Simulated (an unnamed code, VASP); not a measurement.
# Cross-check of ZrSnSe2S2 (1T-ZrSSe under 1T-SnSSe, AA') between VASP and the unnamed code, part 2 of 2

Aim: how closely do two programs agree when they are given the same cell, functional and k mesh? Of the first pair: The structure shown is the start of the unnamed-code relaxation below; VASP solves that cell, so the two are compared at the walk's first step.

VASP 6.6.1 and the unnamed code.

So far: Set-up; the unnamed code: relaxation, PBE with D3(BJ).

## 3. VASP: single point, PBE with D3(BJ), start cell, pair 1

Level of this step: PBE with D3(BJ); plane waves and PAW (Se, Zr_sv, S, Sn_d) (VASP).

The same cell, functional, mesh and smearing now go to VASP, with its own data sets.

Lines of VASP's logs that name or quote its potential files are left out.

INCAR

```
SYSTEM = ZrSnSe2S2
PREC = Accurate
ENCUT = 400
EDIFF = 1E-06
NELM = 120
ISMEAR = -1
SIGMA = 0.05
LREAL = .FALSE.
ALGO = Normal
GGA = PE
IVDW = 12
NBANDS = 31
LASPH = .TRUE.
LORBIT = 11
LWAVE = .FALSE.
LCHARG = .FALSE.
ISIF = 2
LDIPOL = .TRUE.
IDIPOL = 3
DIPOL = 0.5 0.5 0.508
LVHAR = .TRUE.
GGA_COMPAT = .FALSE.
EFERMI = MIDGAP
NELMDL = -8
KPAR = 2
```

POSCAR

```
ZrSnSe2S2
1.0
    3.7625000000      0.0000000000      0.0000000000
   -1.8812500000      3.2584210000      0.0000000000
    0.0000000000      0.0000000000     47.8001290000
Se Zr S Sn
2 1 2 1
Direct
    0.6666666667      0.3333333333      0.4121327790
    0.6666666667      0.3333333333      0.5450248471
    0.0000000000      0.0000000000      0.4492598963
    0.3333333333      0.6666666667      0.4812174879
    0.0000000000      0.0000000000      0.5878672210
    0.3333333333      0.6666666667      0.5691554096
```

KPOINTS

```
Automatic mesh
0
Gamma
12 12 1
0 0 0
```

PAW data sets: Se, Zr_sv, S and Sn_d (PBE family, release 64).

Command:

```console
$ mpirun -np 2 vasp_std
```

Numbers of over 12 decimals in the logs are rounded to 6 here.

Log:

```text
[banner, memory and clock lines left out]
running    2 mpi-ranks, on    1 nodes
 distrk:  each k-point on    1 cores,    2 groups
 distr:  one band on    1 cores,    1 groups

 POSCAR found type information on POSCAR SeZrS Sn
 POSCAR found :  4 types and       6 ions
 LDA part: xc-table for (Slater+PW92), standard interpolation
 POSCAR, INCAR and KPOINTS ok, starting setup
 FFT: planning ... GRIDC
 FFT: planning ... GRID_SOFT
 FFT: planning ... GRID
 WAVECAR not read
 entering main loop
       N       E                     dE             d eps       ncg     rms          rms(c)
DAV:   1     0.428154992039E+03    0.42815E+03   -0.18163E+04  1442   0.102E+03
DAV:   2     0.252167771554E+02   -0.40294E+03   -0.39552E+03  1628   0.269E+02
DAV:   3    -0.283758995861E+02   -0.53593E+02   -0.53252E+02  1508   0.114E+02
DAV:   4    -0.325552092264E+02   -0.41793E+01   -0.41713E+01  2029   0.271E+01
DAV:   5    -0.327019513528E+02   -0.14674E+00   -0.14671E+00  1756   0.408E+00
DAV:   6    -0.327052019674E+02   -0.32506E-02   -0.32505E-02  1822   0.660E-01
DAV:   7    -0.327053148410E+02   -0.11287E-03   -0.11287E-03  1876   0.121E-01
DAV:   8    -0.327053218807E+02   -0.70397E-05   -0.70394E-05  1966   0.231E-02    0.165E+01
DAV:   9    -0.300247064094E+02    0.26806E+01   -0.83072E+00  1374   0.160E+01    0.920E+00
DAV:  10    -0.298999710375E+02    0.12474E+00   -0.15046E+00  1702   0.576E+00    0.399E+00
DAV:  11    -0.299001814271E+02   -0.21039E-03   -0.24068E-01  1640   0.258E+00    0.149E+00
DAV:  12    -0.298941369660E+02    0.60445E-02   -0.47759E-02  1515   0.145E+00    0.402E-01
DAV:  13    -0.298936468780E+02    0.49009E-03   -0.56642E-03  1733   0.521E-01    0.174E-01
DAV:  14    -0.298935134641E+02    0.13341E-03   -0.11536E-03  1535   0.191E-01    0.652E-02
[...]
DAV:  20    -0.298936957926E+02   -0.62116E-04   -0.63730E-06  1257   0.656E-03    0.219E-03
DAV:  21    -0.298937426428E+02   -0.46850E-04   -0.26667E-06  1129   0.388E-03    0.123E-03
DAV:  22    -0.298937774393E+02   -0.34796E-04   -0.13366E-06  1042   0.295E-03    0.746E-04
DAV:  23    -0.298937888598E+02   -0.11421E-04   -0.16591E-07   983   0.167E-03    0.525E-04
DAV:  24    -0.298937972272E+02   -0.83674E-05   -0.18041E-07   971   0.123E-03    0.348E-04
DAV:  25    -0.298938001897E+02   -0.29625E-05   -0.54621E-08   925   0.751E-04    0.224E-04
DAV:  26    -0.298938027832E+02   -0.25936E-05   -0.57622E-08   932   0.666E-04    0.842E-05
DAV:  27    -0.298938032095E+02   -0.42627E-06   -0.11213E-08   904   0.460E-04
   1 F= -.31727835E+02 E0= -.31727606E+02  d E =-.457148E-03
```

Parts of OUTCAR (step 3):

```text
ion  position               nearest neighbor table
   1  0.667  0.333  0.412-   3 2.81   3 2.81   3 2.81
   2  0.667  0.333  0.545-   6 2.46   6 2.46   6 2.46
   3  0.000  0.000  0.449-   4 2.66   4 2.66   4 2.66   1 2.81   1 2.81   1 2.81
   4  0.333  0.667  0.481-   3 2.66   3 2.66   3 2.66
   5  0.000  0.000  0.588-   6 2.35   6 2.35   6 2.35
   6  0.333  0.667  0.569-   5 2.35   5 2.35   5 2.35   2 2.46   2 2.46   2 2.46

  LATTYP: Found a hexagonal cell.
 ALAT       =     3.7625000000
 C/A-ratio  =    12.7043532226

 Subroutine GETGRP returns: Found  6 space group operations
 (whereof  6 operations were pure point group operations)

The static configuration has the point symmetry C_3v.

 Found     19 irreducible k-points:

   k-points           NKPTS =     19   k-points in BZ     NKDIM =     19   number of bands    NBANDS=     31

   dimension x,y,z NGX =    28 NGY =   28 NGZ =  320
   dimension x,y,z NGXF=    56 NGYF=   56 NGZF=  640

   ENCUT  =  400.0 eV  29.40 Ry    5.42 a.u.   6.14  6.14 77.95*2*pi/ulx,y,z

   NELECT =      50.0000    total number of electrons

 k-points in reciprocal lattice and weights: Automatic mesh
   0.00000000  0.00000000  0.00000000       0.007
   0.08333333  0.00000000  0.00000000       0.042
   0.16666667 -0.00000000  0.00000000       0.042
   0.25000000 -0.00000000  0.00000000       0.042
   0.33333333  0.00000000  0.00000000       0.042
   0.41666667 -0.00000000  0.00000000       0.042
   0.50000000 -0.00000000  0.00000000       0.021
   0.08333333  0.08333333  0.00000000       0.042
   0.16666667  0.08333333  0.00000000       0.083
[...]
0.33333333  0.25000000  0.00000000       0.083
   0.33333333  0.33333333  0.00000000       0.014

 dipolmoment           0.000000      0.000000     -0.018768 electrons x Angstroem

 average (electrostatic) potential at core
       1 -60.4344       2 -60.8310       3 -87.7275       4 -94.0151       5 -94.4049
       6-110.3383

 E-fermi :  -2.8694

 k-point     1 :       0.0000    0.0000    0.0000
  band No.  band energies     occupation
    ...
     21      -4.8775      2.00000
     22      -4.6845      2.00000
     23      -4.0178      2.00000
     24      -3.0462      1.94335
     25      -3.0462      1.94335
     26      -1.9596      0.00000
     27      -1.8499      0.00000
     28      -1.8499      0.00000
     29      -1.3239      0.00000
     30      -0.2995      0.00000
    ...

 k-point     2 :       0.0833    0.0000    0.0000
  band No.  band energies     occupation
    ...
     21      -4.5888      2.00000
     22      -4.2915      2.00000
     23      -3.7998      2.00000
     24      -3.5153      2.00000
     25      -3.2436      1.99888
     26      -1.8332      0.00000
     27      -1.6283      0.00000
     28      -1.5652      0.00000
     29      -1.1294      0.00000
     30      -0.1001      0.00000
    ...

 k-point     3 :       0.1667   -0.0000    0.0000
  band No.  band energies     occupation
    ...
     21      -4.5379      2.00000
     22      -4.1960      2.00000
     23      -4.0161      2.00000
     24      -3.5740      2.00000
     25      -3.5078      1.99999
     26      -1.9798      0.00000
     27      -1.2325      0.00000
     28      -1.0629      0.00000
     29      -0.8686      0.00000
     30       0.1576      0.00000
    ...

 Edisp (eV)   -1.83403

  Total      11.68021    11.68021     5.88136    -0.00000     0.00000     0.00000
  in kB      31.93363    31.93364    16.07962    -0.00000     0.00000     0.00000
  external pressure =       26.65 kB  Pullay stress =        0.00 kB

  energy-cutoff  :      400.00
  volume of cell :      586.02
      direct lattice vectors                 reciprocal lattice vectors
     3.762500000  0.000000000  0.000000000     0.265780731  0.153448557  0.000000000
    -1.881250000  3.258421000  0.000000000     0.000000000  0.306897114  0.000000000
     0.000000000  0.000000000 47.800129000     0.000000000  0.000000000  0.020920446

 POSITION                                       TOTAL-FORCE (eV/Angst)
 -----------------------------------------------------------------------------------
      1.88125      1.08614     19.70000        -0.000000     -0.000000      1.447684
      1.88125      1.08614     26.05226         0.000000      0.000000     -5.487490
      0.00000      0.00000     21.47468        -0.000000     -0.000000      0.022392
     -0.00000      2.17228     23.00226        -0.000000      0.000000     -1.385785
      0.00000      0.00000     28.10013         0.000000     -0.000000      5.356020
     -0.00000      2.17228     27.20570        -0.000000     -0.000000      0.047179
 -----------------------------------------------------------------------------------
    total drift:                                0.000000     -0.000000      0.000364

  FREE ENERGIE OF THE ION-ELECTRON SYSTEM (eV)
  ---------------------------------------------------
  free  energy   TOTEN  =       -31.7278346623 eV

  energy  without entropy=      -31.7273775144  energy(sigma->0) =      -31.72760609

 vacuum level on the upper side and lower side of the slab         2.440         2.717

 total charge
# of ion       s       p       d       tot
------------------------------------------
    1        1.468   2.329   0.022   3.819
    2        1.480   2.516   0.055   4.050
    3        2.158   5.996   1.363   9.518
    4        1.347   2.359   0.000   3.706
    5        1.359   2.511   0.000   3.870
    6        1.037   1.350  10.311  12.698
--------------------------------------------------
tot          8.850  17.060  11.751  37.662

[... 3 further parts left out ...]
```

## 4. Side by side

Known differences besides the potentials themselves: the unnamed code cuts the interaction across the vacuum, VASP repeats the sheet with a dipole correction (LDIPOL); the data sets hold 70 valence electrons in the unnamed code (on its default PAW (the set named soft_2) files) and 50 in VASP; the cutoff is 420 eV in the unnamed code and 400 eV in VASP. Total energies have different zeros and are not compared.

Forces (eV/Å; atoms numbered as in POSCAR):

```tsv
atom	unnamed code x, y, z	VASP x, y, z
Se1	0.000, 0.000, 1.460	0.000, 0.000, 1.448
Se2	0.000, 0.000, -5.470	0.000, 0.000, -5.487
Zr3	0.000, 0.000, 0.019	0.000, 0.000, 0.022
S4	0.000, 0.000, -1.393	0.000, 0.000, -1.386
S5	0.000, 0.000, 5.363	0.000, 0.000, 5.356
Sn6	0.000, 0.000, 0.022	0.000, 0.000, 0.047
```

The forces differ by 8.2 meV/Å r.m.s., which is 0.4 % of the r.m.s. force of 1.868 eV/Å (both taken over all components). Where the cell holds vacuum, a pressure given here is an average over it and none of the material.

## 5. The unnamed code: relaxation, PBE with D3(BJ)

This run makes the geometry at which the two programs are then compared.

The structure compared here is the end of the unnamed-code relaxation.

This is the run of step 2 again, met here at its other cell.

## 6. VASP: single point, PBE with D3(BJ), relaxed cell, pair 2

The same cell, functional, mesh and smearing now go to VASP, with its own data sets.

Edit INCAR of step 3 so:

```diff
@@ -19,3 +19,3 @@
 IDIPOL = 3
-DIPOL = 0.5 0.5 0.508
+DIPOL = 0.5 0.5 0.507
 LVHAR = .TRUE.
```

POSCAR

```
ZrSnSe2S2
1.0
    3.7193133750      0.0000000000      0.0000000000
   -1.8596566875      3.2210198674      0.0000000000
    0.0000000000      0.0000000000     47.8001287997
Se Zr S Sn
2 1 2 1
Direct
    0.6666666667      0.3333333333      0.4126692192
    0.6666666667      0.3333333333      0.5367228657
    0.0000000000      0.0000000000      0.4469531977
    0.3333333333      0.6666666667      0.4760476395
    0.0000000000      0.0000000000      0.6015066325
    0.3333333333      0.6666666667      0.5707580716
```

KPOINTS is that of step 3.

Command:

```console
$ mpirun -np 2 vasp_std
```

Log:

```text
[... set-up lines as in an earlier step ...]
 entering main loop
       N       E                     dE             d eps       ncg     rms          rms(c)
DAV:   1     0.435125957041E+03    0.43513E+03   -0.18040E+04  1402   0.103E+03
DAV:   2     0.231477657904E+02   -0.41198E+03   -0.40353E+03  1635   0.271E+02
DAV:   3    -0.312700095326E+02   -0.54418E+02   -0.54055E+02  1555   0.114E+02
DAV:   4    -0.350291334964E+02   -0.37591E+01   -0.37489E+01  2094   0.270E+01
[...]
DAV:  25    -0.329447102915E+02   -0.42674E-05   -0.75029E-08   932   0.769E-04    0.173E-04
DAV:  26    -0.329447129636E+02   -0.26721E-05   -0.77390E-08   941   0.621E-04    0.133E-04
DAV:  27    -0.329447133464E+02   -0.38277E-06   -0.85489E-09   918   0.391E-04
   1 F= -.34771506E+02 E0= -.34771481E+02  d E =-.510699E-04
```

Hardware: 2 MPI ranks of AMD EPYC 9R45 (Zen 5), shared host.

Parts of OUTCAR (step 6):

```text
 Edisp (eV)   -1.82679

  Total      -0.03509    -0.03509     0.00691     0.00000    -0.00000     0.00000
  in kB      -0.09817    -0.09817     0.01933     0.00000    -0.00000     0.00000
  external pressure =       -0.06 kB  Pullay stress =        0.00 kB

 POSITION                                       TOTAL-FORCE (eV/Angst)
 -----------------------------------------------------------------------------------
      1.85966      1.07367     19.72564        -0.000000      0.000000     -0.018283
      1.85966      1.07367     25.65542         0.000000     -0.000000     -0.012687
      0.00000      0.00000     21.36442         0.000000      0.000000      0.006649
     -0.00000      2.14735     22.75514        -0.000000     -0.000000      0.008291
      0.00000      0.00000     28.75209        -0.000000     -0.000000      0.001985
     -0.00000      2.14735     27.28231        -0.000000     -0.000000      0.014044
 -----------------------------------------------------------------------------------
    total drift:                                0.000000     -0.000000      0.002015

  FREE ENERGIE OF THE ION-ELECTRON SYSTEM (eV)
  ---------------------------------------------------
  free  energy   TOTEN  =       -34.7715064124 eV

  energy  without entropy=      -34.7714553426  energy(sigma->0) =      -34.77148088

[... 1 part as in an earlier step ...]

[... 2 further parts left out ...]
[key lines of the parts left out:]
E-fermi :  -2.9706
```

## 7. Comparison

What differs besides the data sets and the points named for the pairs above, as far as they apply: the data sets hold 70 valence electrons in the unnamed code (on its default PAW (the set named soft_2) files) and 50 in VASP. Total energies have different zeros and are not compared.

The two programs side by side:

```tsv
quantity	unnamed code	VASP	difference
gap on the k mesh (eV)	0.681	0.678	+0.002
```

The largest component of a force difference here is 18 meV/Å. A gap on the mesh is an upper bound, since the band edges may lie between its points. Where the cell holds vacuum, a pressure given here is an average over it and none of the material.

## 8. Results

| Quantity | Value |
| --- | --- |
| r.m.s. force difference (single point, PBE with D3(BJ), start cell, pair 1) | 0.44 % of the r.m.s. force |
| difference in gap on the k mesh (single point, PBE with D3(BJ), relaxed cell, pair 2) | 0.0024 eV |
| r.m.s. force difference (single point, PBE with D3(BJ), relaxed cell, pair 2) | 6.9 meV/Å |

What this shows: The r.m.s. force difference is 6.9 meV/Å (single point, PBE with D3(BJ), relaxed cell, pair 2), within the 12 meV/Å picked in this series as the mark of a large difference. The data sets hold unlike numbers of valence electrons (70 in the unnamed code and 50 in VASP), so part of the differences may come from the potentials. Such differences can come from data sets, numerical settings and the points named under the comparisons, not from the functional's error against experiment.

[Lines on the potential files, build, host, timing and source positions are cut from VASP's logs without a mark.]

[Logs are printed without paths, hosts, clocks, repeated set-up lines and the standing remarks that a program may print on its own settings, such as how far it seeks lower states.]

[Hosts, paths, dates, database ids (printed as entryN), source tags and the programs' standing remarks are cut or masked in the printed files.]

[VASP runs that did not converge can be left out without a line of their own.]
